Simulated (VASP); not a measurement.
# InS monolayer and its bilayer, part 2 of 6

What are the lattice, gap and band positions of InS monolayer, and what does a second sheet change?

VASP 6.6.1, plane waves and PAW; the level of theory is named at each step.

So far, gap on the k-mesh (eV): step 2 (relaxing the monolayer) 1.83.

**3. A second relaxation**

Level of this step: optB86b-vdW; plane waves and PAW (In, S) (VASP).

The plane waves were chosen for the start cell, so the relaxation is repeated from its end.

Input file INCAR:

```
SYSTEM = InS
PREC = Normal
ENCUT = 350
EDIFF = 1E-06
NELM = 120
ISMEAR = 0
SIGMA = 0.03
LREAL = .FALSE.
ALGO = Normal
GGA = MK
AGGAC = 0
LUSE_VDW = .TRUE.
PARAM1 = 0.1234
PARAM2 = 1
LASPH = .TRUE.
NBANDS = 15
LORBIT = 11
LWAVE = .FALSE.
LCHARG = .FALSE.
KPAR = 4
IBRION = 2
NSW = 30
ISIF = 3
EDIFFG = -0.015
POTIM = 0.4
IDIPOL = 3
LDIPOL = .TRUE.
DIPOL = 0.5 0.5 0.5
LATTICE_CONSTRAINTS = .TRUE. .TRUE. .FALSE.
```

Input file POSCAR:

```
InS
1.0
    3.8935014421      0.0000000000      0.0000000000
   -1.9467507211      3.3718711585      0.0000000000
    0.0000000000      0.0000000000     22.0000000000
In S
2 2
Direct
    0.3333333333      0.6666666667      0.4363226172
    0.3333333333      0.6666666667      0.5636773828
    0.6666666667      0.3333333333      0.3809920185
    0.6666666667      0.3333333333      0.6190079815
```

Input file KPOINTS:

```
Automatic mesh
0
Gamma
9 9 1
0 0 0
```

The projector-augmented-wave data sets are In and S (PBE family, release 64).

The run is started by

```sh
> mpirun -np 4 vasp_std
```

What it wrote:

```text
[banner, memory and clock lines left out]
running    4 mpi-ranks, on    1 nodes
 distrk:  each k-point on    1 cores,    4 groups
 distr:  one band on    1 cores,    1 groups

 POSCAR found type information on POSCAR InS
 POSCAR found :  2 types and       4 ions
 [... a notice as in an earlier step ...]

 [... a notice as in an earlier step ...]

 LDA part: xc-table for (Slater+PW92), standard interpolation
 POSCAR, INCAR and KPOINTS ok, starting setup
 FFT: planning ... GRIDC
 FFT: planning ... GRID_SOFT
 FFT: planning ... GRID
 WAVECAR not read
 entering main loop
       N       E                     dE             d eps       ncg     rms          rms(c)
DAV:   1     0.105928051048E+03    0.10593E+03   -0.44200E+03   360   0.607E+02
DAV:   2     0.550987324218E+01   -0.10042E+03   -0.94380E+02   538   0.133E+02
DAV:   3    -0.927804052841E+01   -0.14788E+02   -0.14612E+02   472   0.578E+01
DAV:   4    -0.971104994842E+01   -0.43301E+00   -0.43150E+00   459   0.122E+01
DAV:   5    -0.972266716398E+01   -0.11617E-01   -0.11614E-01   495   0.199E+00    0.848E+00
DAV:   6    -0.892432965011E+01    0.79834E+00   -0.14935E+00   458   0.634E+00    0.573E+00
DAV:   7    -0.888328408142E+01    0.41046E-01   -0.46713E-01   437   0.307E+00    0.200E+00
DAV:   8    -0.887390670672E+01    0.93774E-02   -0.46743E-02   514   0.121E+00    0.491E-01
DAV:   9    -0.887343243149E+01    0.47428E-03   -0.83469E-03   430   0.589E-01    0.200E-01
DAV:  10    -0.887360305794E+01   -0.17063E-03   -0.81976E-04   508   0.156E-01    0.122E-01
DAV:  11    -0.887367796555E+01   -0.74908E-04   -0.14841E-04   374   0.704E-02    0.387E-02
DAV:  12    -0.887368290266E+01   -0.49371E-05   -0.43378E-05   486   0.365E-02    0.248E-02
DAV:  13    -0.887368644173E+01   -0.35391E-05   -0.52841E-06   472   0.135E-02    0.151E-02
DAV:  14    -0.887369600525E+01   -0.95635E-05   -0.47120E-06   381   0.137E-02    0.947E-03
DAV:  15    -0.887371797879E+01   -0.21974E-04   -0.59177E-06   416   0.114E-02    0.746E-03
DAV:  16    -0.887374094933E+01   -0.22971E-04   -0.22812E-06   418   0.711E-03    0.815E-03
DAV:  17    -0.887377478191E+01   -0.33833E-04   -0.29296E-06   405   0.665E-03    0.774E-03
DAV:  18    -0.887378024959E+01   -0.54677E-05   -0.31404E-07   355   0.262E-03    0.434E-03
DAV:  19    -0.887378463936E+01   -0.43898E-05   -0.45211E-07   313   0.243E-03    0.103E-03
DAV:  20    -0.887378643662E+01   -0.17973E-05   -0.15741E-07   355   0.141E-03    0.505E-04
DAV:  21    -0.887378785933E+01   -0.14227E-05   -0.23401E-07   320   0.129E-03    0.735E-04
DAV:  22    -0.887378804094E+01   -0.18161E-06   -0.36061E-08   418   0.685E-04
   1 F= -.88737880E+01 E0= -.88737880E+01  d E =-.887379E+01
 curvature:   0.00 expect dE= 0.000E+00 dE for cont linesearch  0.000E+00
 trial: gam= 0.00000 g(F)=  0.482E-05 g(S)=  0.616E-05 ort = 0.000E+00 (trialstep = 0.100E+01)
 search vector abs. value=  0.110E-04
 reached required accuracy - stopping structural energy minimisation
```

It took 1.7 min on 4 MPI ranks of Intel Xeon Platinum 8259CL at 2.50GHz (Skylake/Cascade Lake), shared host; peak memory 1.6 GiB.

From OUTCAR (step 3):

```text
  LATTYP: Found a hexagonal cell.
 ALAT       =     3.8935014421
 C/A-ratio  =     5.6504409533

The static configuration has the point symmetry D_3h.

 Found     12 irreducible k-points:

   ENCUT  =  350.0 eV  25.72 Ry    5.07 a.u.   5.94  5.94 33.56*2*pi/ulx,y,z

   NELECT =      18.0000    total number of electrons

 dipolmoment           0.000000      0.000000      0.000000 electrons x Angstroem

 E-fermi :  -3.0839

 k-point     1 :       0.0000    0.0000    0.0000
  band No.  band energies     occupation
    ...
      5      -3.9015      2.00000
      6      -3.9015      2.00000
      7      -3.8434      2.00000
      8      -3.8433      2.00000
      9      -3.3544      2.00000
     10      -1.4390      0.00000
     11       0.0530      0.00000
     12       2.3604      0.00000
     13       2.3604      0.00000
     14       2.3700      0.00000
    ...

 k-point     2 :       0.1111   -0.0000    0.0000
  band No.  band energies     occupation
    ...
      5      -4.4821      2.00000
      6      -4.3846      2.00000
      7      -4.0348      2.00000
      8      -3.9623      2.00000
      9      -3.2897      2.00000
     10      -0.9555      0.00000
     11       0.5802      0.00000
     12       1.6643      0.00000
     13       2.4470      0.00000
     14       2.5071      0.00000
    ...

Total vdW correction in eV:      4.5844999

  Total       -0.0178725     -0.0178725     -0.0205603      0.0000000     -0.0000000      0.0000000
  in kB       -0.0991429     -0.0991429     -0.1140531      0.0000000     -0.0000000      0.0000000
  external PRESSURE =      -0.1041129 kB  Pullay stress =       0.0000000 kB

  energy-cutoff  :      350.00
  volume of cell :      288.82
      direct lattice vectors                 reciprocal lattice vectors
     3.893501442  0.000000000  0.000000000     0.256838225  0.148285618  0.000000000
    -1.946750721  3.371871158  0.000000000     0.000000000  0.296571237  0.000000000
     0.000000000  0.000000000 22.000000000     0.000000000  0.000000000  0.045454545

 POSITION                                       TOTAL-FORCE (eV/Angst)
 -----------------------------------------------------------------------------------
     -0.00000      2.24791      9.59910        -0.000000     -0.000000      0.007299
     -0.00000      2.24791     12.40090        -0.000000     -0.000000     -0.007299
      1.94675      1.12396      8.38182         0.000000     -0.000000     -0.003028
      1.94675      1.12396     13.61818         0.000000      0.000000      0.003028
 -----------------------------------------------------------------------------------
    total drift:                                0.000007     -0.000004      0.000000

  FREE ENERGIE OF THE ION-ELECTRON SYSTEM (eV)
  ---------------------------------------------------
  free  energy   TOTEN  =        -8.8737880409 eV

  energy  without entropy=       -8.8737880409  energy(sigma->0) =       -8.87378804

Total vdW correction in eV:      4.5845001

 vacuum level on the upper side and lower side of the slab         3.054         3.054

[... 5 parts as in an earlier step ...]

[... 7 further parts left out ...]
```

CONTCAR:

```
InS
   1.00000000000000
     3.8935014420999998    0.0000000000000000    0.0000000000000000
    -1.9467507210999999    3.3718711584999999    0.0000000000000000
     0.0000000000000000    0.0000000000000000   22.0000000000000000
  In              S
     2     2
Direct
     0.3333333332999970    0.6666666667000030    0.4363226171999983
     0.3333333332999970    0.6666666667000030    0.5636773828000017
     0.6666666667000030    0.3333333332999970    0.3809920185000024
     0.6666666667000030    0.3333333332999970    0.6190079814999976
```

Little changed from the start: no atom moved by 0.005 Å and no cell edge by 0.1 %.

Numbers from this step:

```
electronic cycles : 22
```

The start already met the threshold, so nothing moved.

[end of part 2 of 6]

[Lines on the potential files, build, host, timing and source positions are cut from VASP's logs without a mark.]

[Logs are printed without paths, hosts, clocks, repeated set-up lines and the standing remarks that a program may print on its own settings, such as how far it seeks lower states.]

[Hosts, paths, dates, database ids (printed as entryN), source tags and the programs' standing remarks are cut or masked in the printed files.]

[Runs that stopped without an error message from VASP are left out.]

[In band tables of VASP the shares of atoms and orbitals are scaled to a sum of 1 inside the atoms' spheres.]
